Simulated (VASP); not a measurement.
```yaml
crystal:
  lattice:
    - [4.01297, 0.00000, 0.00000]
    - [0.00000, 4.01297, 0.00000]
    - [0.00000, 0.00000, 4.11029]
  atoms:
    - { symbol: K, position: [0.50000, 0.50000, 0.49995] }
    - { symbol: Nb, position: [0.00000, 0.00000, 0.01492] }
    - { symbol: O, position: [0.50000, 0.00000, 0.97414] }
    - { symbol: O, position: [0.00000, 0.50000, 0.97414] }
    - { symbol: O, position: [0.00000, 0.00000, 0.47165] }
```

Computed with TPSS meta-GGA, VASP's PBE PAW potentials (set 64) (plane waves; VASP). Numerical set-up: 520 eV cut-off, 5×5×5 Γ-centred mesh, Gaussian smearing of 0.050 eV, potentials K_sv Nb_sv O.

Problem. Give the force on each atom (eV/Å).

Solution. 
| atom | Fx | Fy | Fz |
|---|---|---|---|
| K1 | 0.000 | 0.000 | -0.015 |
| Nb2 | 0.000 | 0.000 | 0.058 |
| O3 | 0.000 | 0.000 | 0.070 |
| O4 | 0.000 | 0.000 | 0.070 |
| O5 | 0.000 | 0.000 | -0.182 |

Problem. Give the stress tensor in GPa (positive for a compressed cell).

Solution. 
```
-1.42   0.00   0.00
 0.00  -1.42   0.00
 0.00   0.00  -1.33
```
The pressure is its mean diagonal, -1.39 GPa.

The structure comes from a computed database's KNbO3 entry (P4mm); how it stands against other phases isn't given here. The cell was not relaxed at this level. The run is one of a series of settings (GGA removed, LMIXTAU = .TRUE., METAGGA = TPSS against the base run), some of them coarse on purpose.
